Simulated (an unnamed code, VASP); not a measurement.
**Ta (Ta(111) slab) in two plane-wave programs**

Wanted: the spread between two codes on one cell, functional and k mesh. The cell is taken from a series of runs on this material, whose earlier steps may have relaxed, scaled, displaced or heated it; both programs get it as it stands.

Program: the unnamed code. Level of theory: plane waves, with VASP 6.6.1 beside it; PBE and PBEsol. Results are calculated unless marked as measured.

**1. The starting structure**

The cell holds 14 atoms: 14 Ta. Its edges and angles: a = 4.695 Å, b = 4.695 Å, c = 27.459 Å, α = 90.0°, β = 90.0°, γ = 60.0°. It derives from Ta. Slab of Ta cut on (1 1 1), 12.5 A thick, 1 x 1 surface cells, both faces free; (so at first; earlier steps may have moved the atoms). Lattice constants are starting values near those of PBE. Vacuum lies along c.

Structure file:

```cif
data_structure
_symmetry_space_group_name_H-M 'P 1'
_symmetry_Int_Tables_number 1
_cell_length_a 4.6952
_cell_length_b 4.6952
_cell_length_c 27.4592
_cell_angle_alpha 90.000
_cell_angle_beta 90.000
_cell_angle_gamma 60.000
_cell_volume 524.23
loop_
_atom_site_label
_atom_site_type_symbol
_atom_site_fract_x
_atom_site_fract_y
_atom_site_fract_z
_atom_site_occupancy
Ta1 Ta 0.99999 0.00000 0.27313 1
Ta2 Ta 0.33333 0.33334 0.30804 1
Ta3 Ta 0.66666 0.66667 0.34294 1
Ta4 Ta 0.99999 0.00000 0.37784 1
Ta5 Ta 0.33333 0.33334 0.41274 1
Ta6 Ta 0.66666 0.66667 0.44765 1
Ta7 Ta 0.99999 0.00000 0.48255 1
Ta8 Ta 0.33333 0.33334 0.51745 1
Ta9 Ta 0.66666 0.66667 0.55235 1
Ta10 Ta 0.99999 0.00000 0.58726 1
Ta11 Ta 0.33333 0.33334 0.62216 1
Ta12 Ta 0.66666 0.66667 0.65706 1
Ta13 Ta 0.99999 0.00000 0.69196 1
Ta14 Ta 0.33333 0.33334 0.72687 1
```

**2. VASP: single point, PBE, pair 1**

With cell and atoms fixed, the geometry can't cause a difference; cores, projectors, grids and the points listed under the comparison can.

Lines of VASP's logs that name or quote its potential files are left out.

INCAR

```
SYSTEM = Ta
PREC = Accurate
ENCUT = 400
EDIFF = 1E-06
NELM = 120
ISMEAR = -1
SIGMA = 0.1
LREAL = .FALSE.
ALGO = Normal
GGA = PE
NBANDS = 95
LASPH = .TRUE.
LORBIT = 11
LWAVE = .FALSE.
LCHARG = .FALSE.
ISIF = 2
GGA_COMPAT = .FALSE.
KPAR = 4
```

POSCAR

```
Ta
1.0
    4.6951900000      0.0000000000      0.0000000000
    2.3475900000      4.0661500000      0.0000000000
    0.0000000000      0.0000000000     27.4592200000
Ta
14
Direct
    0.9999933333      0.0000033333      0.2731300000
    0.3333266667      0.3333366667      0.3080400000
    0.6666600000      0.6666700000      0.3429400000
    0.9999933333      0.0000033333      0.3778400000
    0.3333266667      0.3333366667      0.4127400000
    0.6666600000      0.6666700000      0.4476500000
    0.9999933333      0.0000033333      0.4825500000
    0.3333266667      0.3333366667      0.5174500000
    0.6666600000      0.6666700000      0.5523500000
    0.9999933333      0.0000033333      0.5872600000
    0.3333266667      0.3333366667      0.6221600000
    0.6666600000      0.6666700000      0.6570600000
    0.9999933333      0.0000033333      0.6919600000
    0.3333266667      0.3333366667      0.7268700000
```

KPOINTS

```
Automatic mesh
0
Gamma
6 6 1
0 0 0
```

The projector-augmented-wave data sets are Ta_pv (PBE family, release 64).

The run is started by

```
mpirun -np 4 vasp_std
```

Numbers of over 12 decimals in the logs are rounded to 6 here.

Log:

```text
[banner, memory and clock lines left out]
running    4 mpi-ranks, on    1 nodes
 distrk:  each k-point on    1 cores,    4 groups
 distr:  one band on    1 cores,    1 groups

 POSCAR found type information on POSCAR Ta
 POSCAR found :  1 types and      14 ions
 LDA part: xc-table for (Slater+PW92), standard interpolation
 POSCAR, INCAR and KPOINTS ok, starting setup
 FFT: planning ... GRIDC
 FFT: planning ... GRID_SOFT
 FFT: planning ... GRID
 WAVECAR not read
 entering main loop
       N       E                     dE             d eps       ncg     rms          rms(c)
DAV:   1     0.128048177264E+04    0.12805E+04   -0.78390E+04  1682   0.124E+03
DAV:   2    -0.106929898911E+03   -0.13874E+04   -0.13534E+04  1507   0.384E+02
DAV:   3    -0.170975737463E+03   -0.64046E+02   -0.60992E+02  1756   0.702E+01
DAV:   4    -0.173501053707E+03   -0.25253E+01   -0.24907E+01  1748   0.125E+01
DAV:   5    -0.173605609313E+03   -0.10456E+00   -0.10426E+00  1852   0.216E+00    0.475E+01
DAV:   6    -0.254563189730E+03   -0.80958E+02   -0.49964E+02  2023   0.691E+01    0.404E+01
DAV:   7    -0.180458400907E+03    0.74105E+02   -0.97788E+02  2033   0.520E+01    0.323E+01
DAV:   8    -0.170405693565E+03    0.10053E+02   -0.25012E+02  1740   0.333E+01    0.145E+01
DAV:   9    -0.160784934926E+03    0.96208E+01   -0.40139E+01  1788   0.145E+01    0.772E+00
DAV:  10    -0.159876773279E+03    0.90816E+00   -0.37662E+00  1788   0.618E+00    0.599E+00
DAV:  11    -0.159352203214E+03    0.52457E+00   -0.57029E-01  1756   0.234E+00    0.499E+00
DAV:  12    -0.158818540128E+03    0.53366E+00   -0.30751E-01  1668   0.203E+00    0.354E+00
DAV:  13    -0.158377036271E+03    0.44150E+00   -0.71194E-01  1620   0.282E+00    0.129E+00
DAV:  14    -0.158350395012E+03    0.26641E-01   -0.18550E-01  1772   0.156E+00    0.618E-01
[...]
DAV:  25    -0.158350207533E+03   -0.11693E-03   -0.17661E-05  1332   0.101E-02    0.798E-03
DAV:  26    -0.158350276515E+03   -0.68983E-04   -0.10035E-05  1292   0.849E-03    0.373E-03
DAV:  27    -0.158350349359E+03   -0.72844E-04   -0.34316E-06  1173   0.399E-03    0.327E-03
DAV:  28    -0.158350385018E+03   -0.35659E-04   -0.24939E-06  1101   0.466E-03    0.965E-04
DAV:  29    -0.158350392314E+03   -0.72960E-05   -0.33433E-07   973   0.121E-03    0.684E-04
DAV:  30    -0.158350397941E+03   -0.56268E-05   -0.37037E-07   949   0.106E-03    0.381E-04
DAV:  31    -0.158350399072E+03   -0.11312E-05   -0.11941E-07   940   0.609E-04    0.187E-04
DAV:  32    -0.158350399204E+03   -0.13157E-06   -0.34285E-08   852   0.338E-04
   1 F= -.15835040E+03 E0= -.15800392E+03  d E =-.692954E+00
```

From OUTCAR (step 2):

```text
ion  position               nearest neighbor table
   1  1.000  0.000  0.273-   4 2.88   2 2.88   2 2.88   2 2.88   3 3.32   3 3.32   3 3.32
   2  0.333  0.333  0.308-   5 2.87   3 2.88   3 2.88   3 2.88   1 2.88   1 2.88   1 2.88   4 3.32
                             4 3.32   4 3.32
   3  0.667  0.667  0.343-   2 2.88   4 2.88   4 2.88   2 2.88   2 2.88   4 2.88   6 2.88   5 3.32
                             5 3.32   5 3.32   1 3.32   1 3.32   1 3.32
   4  1.000  0.000  0.378-   5 2.88   3 2.88   3 2.88   5 2.88   5 2.88   3 2.88   1 2.88   7 2.88
                             2 3.32   2 3.32   2 3.32   6 3.32   6 3.32   6 3.32
   5  0.333  0.333  0.413-   2 2.87   4 2.88   4 2.88   4 2.88   8 2.88   6 2.88   6 2.88   6 2.88
                             3 3.32   3 3.32   3 3.32   7 3.32   7 3.32   7 3.32
   6  0.667  0.667  0.448-   9 2.87   7 2.88   7 2.88   7 2.88   3 2.88   5 2.88   5 2.88   5 2.88
                             8 3.32   8 3.32   8 3.32   4 3.32   4 3.32   4 3.32
   7  1.000  0.000  0.483-   8 2.88   6 2.88   6 2.88   8 2.88   8 2.88   6 2.88  10 2.88   4 2.88
                             9 3.32   9 3.32   9 3.32   5 3.32   5 3.32   5 3.32
   8  0.333  0.333  0.517-   7 2.88   9 2.88   9 2.88   7 2.88   7 2.88   9 2.88   5 2.88  11 2.88
                             6 3.32   6 3.32   6 3.32  10 3.32  10 3.32  10 3.32
   9  0.667  0.667  0.552-   6 2.87   8 2.88   8 2.88   8 2.88  12 2.88  10 2.88  10 2.88  10 2.88
                             7 3.32   7 3.32   7 3.32  11 3.32  11 3.32  11 3.32
  10  1.000  0.000  0.587-  13 2.87  11 2.88  11 2.88  11 2.88   7 2.88   9 2.88   9 2.88   9 2.88
                            12 3.32  12 3.32  12 3.32   8 3.32   8 3.32   8 3.32
  11  0.333  0.333  0.622-  10 2.88  12 2.88  12 2.88  10 2.88  10 2.88  12 2.88  14 2.88   8 2.88
                            13 3.32  13 3.32  13 3.32   9 3.32   9 3.32   9 3.32
  12  0.667  0.667  0.657-  11 2.88  13 2.88  13 2.88  11 2.88  11 2.88  13 2.88   9 2.88  10 3.32
                            10 3.32  10 3.32  14 3.32  14 3.32  14 3.32
  13  1.000  0.000  0.692-  10 2.87  12 2.88  12 2.88  12 2.88  14 2.88  14 2.88  14 2.88  11 3.32
                            11 3.32  11 3.32
  14  0.333  0.333  0.727-  11 2.88  13 2.88  13 2.88  13 2.88  12 3.32  12 3.32  12 3.32

  LATTYP: Found a hexagonal cell.
 ALAT       =     4.6951841956
 C/A-ratio  =     5.8483797134

 Subroutine GETGRP returns: Found 12 space group operations
 (whereof  2 operations were pure point group operations)

The static configuration has the point symmetry C_1h.
 The point group associated with its full space group is D_3d.

 Found      7 irreducible k-points:

   k-points           NKPTS =      7   k-points in BZ     NKDIM =      7   number of bands    NBANDS=     95

   dimension x,y,z NGX =    32 NGY =   32 NGZ =  180
   dimension x,y,z NGXF=    64 NGYF=   64 NGZF=  360

   ENCUT  =  400.0 eV  29.40 Ry    5.42 a.u.   7.66  7.66 44.78*2*pi/ulx,y,z

   NELECT =     154.0000    total number of electrons

 k-points in reciprocal lattice and weights: Automatic mesh
   0.00000000  0.00000000  0.00000000       0.028
   0.16666667  0.00000000  0.00000000       0.167
   0.33333333  0.00000000  0.00000000       0.167
   0.50000000  0.00000000  0.00000000       0.083
   0.33333333  0.16666667  0.00000000       0.167
   0.50000000  0.16666667  0.00000000       0.333
  -0.33333333  0.33333333  0.00000000       0.056

 average (electrostatic) potential at core
       1 -42.0100       2 -41.1955       3 -41.4365       4 -41.1461       5 -41.0348
       6 -41.0719       7 -41.0393       8 -41.0393       9 -41.0719      10 -41.0348
      11 -41.1461      12 -41.4365      13 -41.1955      14 -42.0100

 E-fermi :   0.9499

 k-point     1 :       0.0000    0.0000    0.0000
  band No.  band energies     occupation
    ...
     77       0.6499      1.90513
     78       0.8921      1.28108
     79       1.0469      0.54970
     80       1.0519      0.52972
     81       1.0520      0.52963
     82       1.4901      0.00897
     83       1.4901      0.00897
     84       1.5268      0.00623
     85       2.0564      0.00003
     86       3.0384      0.00000
    ...

 k-point     2 :       0.1667    0.0000    0.0000
  band No.  band energies     occupation
    ...
     73       0.4885      1.98037
     74       0.5586      1.96082
     75       0.6727      1.88224
     76       0.8200      1.57111
     77       0.8298      1.53709
     78       1.0923      0.38802
     79       1.1127      0.32818
     80       1.2002      0.15127
     81       1.2457      0.09872
     82       1.4297      0.01635
    ...

 k-point     3 :       0.3333    0.0000    0.0000
  band No.  band energies     occupation
    ...
     73       0.7542      1.75228
     74       0.8514      1.45620
     75       0.8743      1.36063
     76       1.0041      0.73535
     77       1.0132      0.69346
     78       1.1803      0.18143
     79       1.3019      0.05747
     80       1.3090      0.05364
     81       1.5381      0.00556
     82       1.6389      0.00203
    ...

  Total       -9.7940889     -9.7940705    -10.8107115      0.0000120      0.0000000      0.0000000
  in kB      -29.9329735    -29.9329173    -33.0400044      0.0000368      0.0000000      0.0000000
  external PRESSURE =     -30.9686317 kB  Pullay stress =       0.0000000 kB

  energy-cutoff  :      400.00
  volume of cell :      524.23
      direct lattice vectors                 reciprocal lattice vectors
     4.695190000  0.000000000  0.000000000     0.212983926 -0.122966181  0.000000000
     2.347590000  4.066150000  0.000000000     0.000000000  0.245932885  0.000000000
     0.000000000  0.000000000 27.459220000     0.000000000  0.000000000  0.036417640

 POSITION                                       TOTAL-FORCE (eV/Angst)
 -----------------------------------------------------------------------------------
      4.69517      0.00001      7.49994         0.000000     -0.000000      2.026810
      2.34757      1.35540      8.45854        -0.000000     -0.000000      0.257244
      4.69516      2.71078      9.41686        -0.000000      0.000000     -1.216199
      4.69517      0.00001     10.37519        -0.000000      0.000000     -0.740312
      2.34757      1.35540     11.33352        -0.000000      0.000000     -0.348009
      4.69516      2.71078     12.29212         0.000000      0.000000     -0.145164
      4.69517      0.00001     13.25045         0.000000      0.000000      0.237403
      2.34757      1.35540     14.20877        -0.000000      0.000000     -0.237403
      4.69516      2.71078     15.16710        -0.000000      0.000000      0.145164
      4.69517      0.00001     16.12570        -0.000000      0.000000      0.348009
      2.34757      1.35540     17.08403         0.000000      0.000000      0.740312
      4.69516      2.71078     18.04236        -0.000000      0.000000      1.216199
      4.69517      0.00001     19.00068        -0.000000      0.000000     -0.257244
      2.34757      1.35540     19.95928        -0.000000      0.000000     -2.026810
 -----------------------------------------------------------------------------------
    total drift:                               -0.000001     -0.000000      0.000055

  FREE ENERGIE OF THE ION-ELECTRON SYSTEM (eV)
  ---------------------------------------------------
  free  energy   TOTEN  =      -158.3503992037 eV

  energy  without entropy=     -157.6574447986  energy(sigma->0) =     -158.00392200

 total charge
# of ion       s       p       d       tot
------------------------------------------
    1        0.379   6.014   2.334   8.728
    2        0.382   6.107   2.393   8.882
    3        0.364   6.148   2.311   8.823
    4        0.364   6.171   2.354   8.889
    5        0.367   6.164   2.378   8.909
    6        0.368   6.172   2.360   8.899
    7        0.366   6.168   2.370   8.904
    8        0.366   6.168   2.370   8.904
    9        0.368   6.172   2.360   8.899
   10        0.367   6.164   2.378   8.909
   11        0.364   6.171   2.354   8.889
   12        0.364   6.148   2.311   8.823
   13        0.382   6.107   2.393   8.882
   14        0.379   6.014   2.334   8.728
--------------------------------------------------
tot          5.182  85.887  32.999 124.068

[... 3 further parts left out ...]
```

**3. The unnamed code: single point, PBE, pair 1**

The unnamed code runs on its default PAW (the set named soft_2) files.

The same cell, functional, mesh and smearing now go to the unnamed code, which takes its cutoff from its data sets.

input.yaml

```yaml
crystal:
  lattice:
    - [4.69519, 0.0, 0.0]
    - [2.34759, 4.06615, 0.0]
    - [0.0, 0.0, 27.45922]
  atoms:
    - { symbol: Ta, position: [0.0, 0.0, 0.27313] }
    - { symbol: Ta, position: [0.33333, 0.33333, 0.30804] }
    - { symbol: Ta, position: [0.66667, 0.66667, 0.34294] }
    - { symbol: Ta, position: [0.0, 0.0, 0.37784] }
    - { symbol: Ta, position: [0.33333, 0.33333, 0.41274] }
    - { symbol: Ta, position: [0.66667, 0.66667, 0.44765] }
    - { symbol: Ta, position: [0.0, 0.0, 0.48255] }
    - { symbol: Ta, position: [0.33333, 0.33333, 0.51745] }
    - { symbol: Ta, position: [0.66667, 0.66667, 0.55235] }
    - { symbol: Ta, position: [0.0, 0.0, 0.58726] }
    - { symbol: Ta, position: [0.33333, 0.33333, 0.62216] }
    - { symbol: Ta, position: [0.66667, 0.66667, 0.65706] }
    - { symbol: Ta, position: [0.0, 0.0, 0.69196] }
    - { symbol: Ta, position: [0.33333, 0.33333, 0.72687] }
kpoints:
  mp_grid: { grid: [6, 6, 1] }
hamiltonian:
  xc: pbe
scf:
  occupations: { method: fermi_dirac, width: 0.1 }
output:
  forces: true
```

The run is started by

```
dft run input.yaml --threads 4 --pin off --max-ram 8192MiB --backend cpu --events-out ev --progress --plain --runs-dir out
```

Log:

```text
Warning: the atoms were moved onto the symmetric positions of the space group found under crystal.symmetry.tolerance 1.0e-5 (fractional; no operation is sought that the atoms, as they stand in a round, miss by more than twice it, and no atom is moved by as much as it), and the run uses the moved positions. Before a round's move an operation carried an atom to 5.81e-5 Å from where it should land, the largest such dist [...]
Engine: dft, x86_64-unknown-linux-gnu
Pseudopotentials: kind: paw
Pseudopotential: Ta, paw, valence charge 13, recommended cutoff 420 eV (normal), Ta.paw
Functional definition: PBE
  parameter kappa = 0.804
  parameter beta = 0.066725
  exchange = pbe_x(kappa = kappa, mu = beta*pi^2/3)
  correlation = pbe_c(beta = beta)
Crystal: 14 atoms, lattice volume = 524.233 Å³
Basis set: ecut = 420 eV, 10261 PW (Γ), exchange–correlation on 64×64×384 points (8 copies of the dense FFT grid, shifted against one another)
Bands: 110, of which v1, the nominal top of the filled ones, is band 91 counted from 1 (90 counted from 0)
Symmetry: 12 space group operations
Space group: P-3m1 (ITA 164), of the structure as read, at distance tolerance 8.1e-5 Å
k-points: 7 of 36
Non-local potential: Ta, projectors of the file, l = 0: 3, l = 1: 2, l = 2: 2, l = 3: 1
PAW form: soft (Blöchl's): semilocal exchange-correlation on the pseudo side does not see the compensation charge
PAW one-centre angular grid: Ta, 590 points (default); XC on 64 Gauss nodes
Initial density: superposition of atomic densities (neutral atoms: chi_scale 0, normalization atom), corrected by the library's trained network
Initial wavefunctions: pseudopotential atomic-orbital guess
Functional: x = pbe(κ = 0.804, μ = 0.219515), c = pbe(β = 0.066725)
SCF iter   1: F=—  HF=-139044.570777 eV  |F-HF|=—  |Δ(HF+E_count)|=         —  Δρ=6.30e-3  dr2=7.46e0  ethr=1.77e-3  ⟨swp⟩=8.9  Hψ=3638  notcnv=0
preconditioner: auto → LDOS  [metal: Δε(μ)=0.042 eV  Ē_g=3.602 eV  σ=0.100 eV  W_gap=0.10  n_scr=108 (ndim 8)  ℏωp=13.6 eV  f_vac=0.433  D(μ)=20.26/eV (n_scr^D=136)  β→1.0]
SCF iter   2: F=—  HF=-139044.445037 eV  |F-HF|=—  |Δ(HF+E_count)|=   1.26e-1  Δρ=1.49e-3  dr2=4.52e-2  ethr=1.77e-3  ⟨swp⟩=2.0  Hψ=905  notcnv=0
SCF iter   3: F=—  HF=-139044.447651 eV  |F-HF|=—  |Δ(HF+E_count)|=   2.61e-3  Δρ=5.46e-4  dr2=4.37e-3  ethr=2.48e-5  ⟨swp⟩=2.1  Hψ=1099  notcnv=0
SCF iter   4: F=—  HF=-139044.447379 eV  |F-HF|=—  |Δ(HF+E_count)|=   2.73e-4  Δρ=1.71e-4  dr2=6.92e-4  ethr=2.40e-6  ⟨swp⟩=2.7  Hψ=1398  notcnv=0
SCF iter   5: F=—  HF=-139044.447366 eV  |F-HF|=—  |Δ(HF+E_count)|=   1.27e-5  Δρ=5.20e-5  dr2=4.82e-5  ethr=3.80e-7  ⟨swp⟩=2.0  Hψ=1003  notcnv=0
SCF iter   6: F=—  HF=-139044.448077 eV  |F-HF|=—  |Δ(HF+E_count)|=   7.11e-4  Δρ=2.11e-5  dr2=7.74e-6  ethr=2.65e-8  ⟨swp⟩=2.6  Hψ=1355  notcnv=0
SCF iter   7: F=—  HF=-139044.448077 eV  |F-HF|=—  |Δ(HF+E_count)|=   6.26e-8  Δρ=6.22e-6  dr2=8.08e-7  ethr=4.25e-9  ⟨swp⟩=2.7  Hψ=1401  notcnv=0
SCF iter   8: F=-139044.448077 eV  HF=-139044.448077 eV  |F-HF|=2.48e-8  |Δ(HF+E_count)|=   1.11e-8  Δρ=1.84e-6  dr2=6.26e-8  ethr=5.49e-11  ⟨swp⟩=6.0  Hψ=3091  notcnv=0
SCF 1 converged in 8 iterations: F = -139044.448077 eV  dr2 = 6.26e-8
  greatest PAW one-centre occupation: 1.000 electrons in one spin orbital (limit 2), on the Ta atom at site 12 (counted from 0), in its partial waves of l = 0
SCF converged after 8 iterations
Free energy (F): -139044.448077 eV
Harris-Foulkes:  -139044.448077 eV  (|F-HF|=2.48e-8)
Internal energy: -139043.755589 eV  (E = F + TS)
E sigma→0 (E₀):  -139044.101833 eV
Entropy (-TS):   -0.692487 eV (-49.463 meV/atom)
Fermi energy:    7.281711 eV
--- Per-component energies (eV) ---
  E_band       = -3536.798141
  E_kinetic    = 5098.870978
  E_local      = -195147.456373  (includes V_loc(G=0)·N_el)
  E_nonlocal   = 206.533679
  E_hartree    = 95360.286655
  E_xc         = -3044.712277
  E_vxc        = -2838.334567  (∫ρ·V_xc dr)
  E_paw        = -117549.784361  (= ΣΔE_a)
  E_vpaw       = -1577.044041  (= ΣTr[D̂ρ^β])
  E_aug_tail   = 0.001965  (compensation charges beyond the density's cutoff)
  E_ewald      = 76032.504144
  E_smearing   = -0.692487  (= −TS)
  E_closure    = 0.000000  (closes the sum)
  Σ components = -139044.448077   (vs F -139044.448077, Δ=0.00e0)
--- Forces (eV/Å), atoms counted from 1 ---
  atom   1  Ta     0.00000000     0.00000000     2.02511223
  atom   2  Ta     0.00000000     0.00000000     0.26426490
  atom   3  Ta    -0.00000000    -0.00000000    -1.21606765
  atom   4  Ta    -0.00000000    -0.00000000    -0.73175994
  atom   5  Ta    -0.00000000    -0.00000000    -0.34410579
  atom   6  Ta    -0.00000000    -0.00000000    -0.14315680
  atom   7  Ta     0.00000000     0.00000000     0.23731596
  atom   8  Ta    -0.00000000    -0.00000000    -0.23731596
  atom   9  Ta     0.00000000     0.00000000     0.14315680
  atom  10  Ta     0.00000000     0.00000000     0.34410579
  atom  11  Ta     0.00000000     0.00000000     0.73175994
  atom  12  Ta     0.00000000     0.00000000     1.21606765
  atom  13  Ta    -0.00000000    -0.00000000    -0.26426490
  atom  14  Ta    -0.00000000    -0.00000000    -2.02511223
  max |Σ_I F_I| component: 5.49e-18 eV/Å
```

It took 11 s on 4 threads of Intel Xeon Platinum 8488C (Sapphire Rapids), shared host; peak memory 1.6 GiB.

**4. Comparison**

Known differences besides the potentials themselves: the data sets hold 182 valence electrons in the unnamed code (on its default PAW (the set named soft_2) files) and 154 in VASP; the cutoff is 420 eV in the unnamed code and 400 eV in VASP. Total energies have different zeros and are not compared.

Forces on 8 of the 14 atoms, those with the largest forces and the largest differences (eV/Å; atoms numbered as in POSCAR):

```
atom       unnamed x, y, z          VASP x, y, z
 Ta1   0.000, 0.000, 2.025   0.000, 0.000, 2.027
 Ta3  0.000, 0.000, -1.216  0.000, 0.000, -1.216
 Ta4  0.000, 0.000, -0.732  0.000, 0.000, -0.740
Ta10   0.000, 0.000, 0.344   0.000, 0.000, 0.348
Ta11   0.000, 0.000, 0.732   0.000, 0.000, 0.740
Ta12   0.000, 0.000, 1.216   0.000, 0.000, 1.216
Ta13  0.000, 0.000, -0.264  0.000, 0.000, -0.257
Ta14  0.000, 0.000, -2.025  0.000, 0.000, -2.027
```

The forces differ by 2.6 meV/Å r.m.s., which is 0.5 % of the r.m.s. force of 0.552 eV/Å (both taken over all components). Where the cell holds vacuum, a pressure given here is an average over it and none of the material.

[end of part 1 of 2]

[Lines on the potential files, build, host, timing and source positions are cut from VASP's logs without a mark.]

[Logs are printed without paths, hosts, clocks, repeated set-up lines and the standing remarks that a program may print on its own settings, such as how far it seeks lower states.]

[Hosts, paths, dates, database ids (printed as entryN), source tags and the programs' standing remarks are cut or masked in the printed files.]

[VASP runs that did not converge can be left out without a line of their own.]
